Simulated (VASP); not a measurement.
Method: PBE GGA, VASP's PBE PAW potentials (set 64) (plane waves; VASP).

VASP input:

File KPOINTS:
```
Regular mesh
0
gamma
  7 7 1
0 0 0
```

INCAR:
```
! general
SYSTEM = Si(100) slab
PREC   = Normal
ENCUT  = 400
LREAL  = F
LASPH  = T

! electronic loop
EDIFF  = 1E-5
NELM   = 100
NELMIN = 4
ALGO   = Normal

! smearing
ISMEAR = 1
SIGMA  = 0.1

! functional
GGA    = PE

! ions
IBRION = 2
NSW    = 50
ISIF   = 2
EDIFFG = -0.03

! output
LWAVE  = T
LCHARG = F

! other
LDIPOL = T
IDIPOL = 3
DIPOL  = 0.5 0.5 0.5
```

File POSCAR:
```
Si(100) slab
1
    3.8668412087     0.0000000000     0.0000000000
    0.0000000000     3.8668412087     0.0000000000
   -0.0000000000    -0.0000000000    26.0407586545
Si
8
Direct
  0.2500000000   0.5000000000   0.3162510000
  0.2500000000   0.0000000000   0.3687500000
  0.7500000000   0.0000000000   0.4212500000
  0.7500000000   0.5000000000   0.4737500000
  0.2500000000   0.5000000000   0.5262500000
  0.2500000000   0.0000000000   0.5787500000
  0.7500000000   0.0000000000   0.6312500000
  0.7500000000   0.5000000000   0.6837490000
```

POTCAR, in this order: Si (PBE.64 set). Program: vasp_std.

What VASP printed:

### OSZICAR
```
       N       E                     dE             d eps       ncg     rms          rms(c)
DAV:   1     0.132446044136E+03    0.13245E+03   -0.91757E+03   672   0.910E+02
DAV:   2    -0.284051951638E+02   -0.16085E+03   -0.15535E+03   962   0.171E+02
DAV:   3    -0.397778436204E+02   -0.11373E+02   -0.11160E+02   799   0.477E+01
DAV:   4    -0.402153524256E+02   -0.43751E+00   -0.43507E+00  1059   0.112E+01
DAV:   5    -0.402239276774E+02   -0.85753E-02   -0.85683E-02  1000   0.156E+00    0.887E+00
DAV:   6    -0.395429794343E+02    0.68095E+00   -0.13936E+00   808   0.497E+00    0.514E+00
DAV:   7    -0.393768615916E+02    0.16612E+00   -0.69990E-01   807   0.427E+00    0.127E+00
DAV:   8    -0.393818681802E+02   -0.50066E-02   -0.94771E-02   865   0.158E+00    0.364E-01
DAV:   9    -0.393800967252E+02    0.17715E-02   -0.11101E-02   971   0.610E-01    0.202E-01
DAV:  10    -0.393802466019E+02   -0.14988E-03   -0.42540E-03   802   0.318E-01    0.119E-01
DAV:  11    -0.393802818310E+02   -0.35229E-04   -0.77802E-04   947   0.132E-01    0.641E-02
DAV:  12    -0.393803226245E+02   -0.40793E-04   -0.31555E-04   818   0.913E-02    0.231E-02
DAV:  13    -0.393803450974E+02   -0.22473E-04   -0.29196E-05   698   0.327E-02    0.124E-02
DAV:  14    -0.393804606777E+02   -0.11558E-03   -0.48788E-05   707   0.277E-02    0.578E-03
DAV:  15    -0.393804923016E+02   -0.31624E-04   -0.66264E-06   523   0.132E-02    0.609E-03
DAV:  16    -0.393805340388E+02   -0.41737E-04   -0.77022E-06   591   0.958E-03    0.371E-03
DAV:  17    -0.393805526677E+02   -0.18629E-04   -0.29693E-06   523   0.668E-03    0.102E-03
DAV:  18    -0.393805624733E+02   -0.98056E-05   -0.14076E-06   471   0.471E-03
   1 F= -.39380562E+02 E0= -.39379350E+02  d E =-.393806E+02
       N       E                     dE             d eps       ncg     rms          rms(c)
DAV:   1    -0.393815838512E+02   -0.10312E-02   -0.26820E-02   740   0.835E-01    0.629E-02
DAV:   2    -0.393817350474E+02   -0.15120E-03   -0.17707E-03   953   0.216E-01    0.274E-02
DAV:   3    -0.393817337920E+02    0.12554E-05   -0.74538E-05   906   0.482E-02    0.174E-02
DAV:   4    -0.393817347037E+02   -0.91169E-06   -0.10995E-05   491   0.182E-02
   2 F= -.39381735E+02 E0= -.39380348E+02  d E =-.117223E-02
       N       E                     dE             d eps       ncg     rms          rms(c)
DAV:   1    -0.393817403471E+02   -0.65551E-05   -0.11093E-04   752   0.560E-02    0.462E-03
DAV:   2    -0.393817414664E+02   -0.11193E-05   -0.61357E-06   436   0.143E-02    0.271E-03
DAV:   3    -0.393817427253E+02   -0.12590E-05   -0.13865E-06   426   0.798E-03    0.105E-03
DAV:   4    -0.393817438033E+02   -0.10780E-05   -0.52403E-07   391   0.528E-03
   3 F= -.39381744E+02 E0= -.39380346E+02  d E =-.118133E-02
       N       E                     dE             d eps       ncg     rms          rms(c)
DAV:   1    -0.393818871260E+02   -0.14440E-03   -0.20005E-03   682   0.200E-01    0.145E-02
DAV:   2    -0.393818981918E+02   -0.11066E-04   -0.11236E-04   963   0.516E-02    0.699E-03
DAV:   3    -0.393818981714E+02    0.20321E-07   -0.33790E-06   476   0.117E-02    0.482E-03
DAV:   4    -0.393818988733E+02   -0.70191E-06   -0.21023E-06   361   0.783E-03
   4 F= -.39381899E+02 E0= -.39380515E+02  d E =-.155070E-03
```

OUTCAR:
```
------------------------ aborting loop because EDIFF is reached ----------------------------------------
  FORCE on cell =-STRESS in cart. coord.  units (eV):
  Direction    XX          YY          ZZ          XY          YZ          ZX
  --------------------------------------------------------------------------------------
  Total       -3.4666490     -0.4516233     -0.4106015      0.0000000      0.0000000      0.0000000
  in kB      -14.2644210     -1.8583205     -1.6895258      0.0000000      0.0000000      0.0000000
  external PRESSURE =      -5.9374224 kB  Pullay stress =       0.0000000 kB
  volume of cell :      389.37
      direct lattice vectors                 reciprocal lattice vectors
     3.866841209  0.000000000  0.000000000     0.258609016  0.000000000  0.000000000
     0.000000000  3.866841209  0.000000000     0.000000000  0.258609016  0.000000000
     0.000000000  0.000000000 26.040758654     0.000000000  0.000000000  0.038401339
 POSITION                                       TOTAL-FORCE (eV/Angst)
 -----------------------------------------------------------------------------------
      0.96671      1.93342      8.24156        -0.000000      0.000000      0.024516
      0.96671      3.86684      9.60017        -0.000000      0.000000      0.021683
      2.90013      3.86684     10.97309         0.000000      0.000000     -0.000661
      2.90013      1.93342     12.33248        -0.000000      0.000000      0.008146
      0.96671      1.93342     13.70828         0.000000     -0.000000     -0.008146
      0.96671      0.00000     15.06767        -0.000000     -0.000000      0.000661
      2.90013      0.00000     16.44059        -0.000000      0.000000     -0.021683
      2.90013      1.93342     17.79920        -0.000000      0.000000     -0.024516
 -----------------------------------------------------------------------------------
    total drift:                                0.000000     -0.000000      0.000000
  FREE ENERGIE OF THE ION-ELECTRON SYSTEM (eV)
  ---------------------------------------------------
  free  energy   TOTEN  =       -39.3818988733 eV

  energy  without entropy=      -39.3777473004  energy(sigma->0) =      -39.38051502

 reached required accuracy - stopping structural energy minimisation
```
(Selected blocks of OUTCAR.)

CONTCAR:
```
Si(100) slab
   1.00000000000000
     3.8668412086999999    0.0000000000000000    0.0000000000000000
     0.0000000000000000    3.8668412086999999    0.0000000000000000
     0.0000000000000000    0.0000000000000000   26.0407586544999994
  Si
     8
Direct
     0.2500000000000000    0.5000000000000000    0.3164867971212559
     0.2500000000000000    1.0000000000000000    0.3686594216781146
     0.7500000000000000    1.0000000000000000    0.4213811656126055
     0.7500000000000000    0.5000000000000000    0.4735837643241140
     0.2500000000000000    0.5000000000000000    0.5264162356758859
     0.2500000000000000    0.0000000000000000    0.5786188343873944
     0.7500000000000000    0.0000000000000000    0.6313405783218855
     0.7500000000000000    0.5000000000000000    0.6835132028787441
```

The cell is a thin slab with vacuum, built from Si (diamond): (100) face, unreconstructed and run without spin polarisation. With one surface atom per side, the 1×1 cell can't form the dimers of the real Si(100) surface, so the relaxation ends on the ideal surface, not the most stable one.
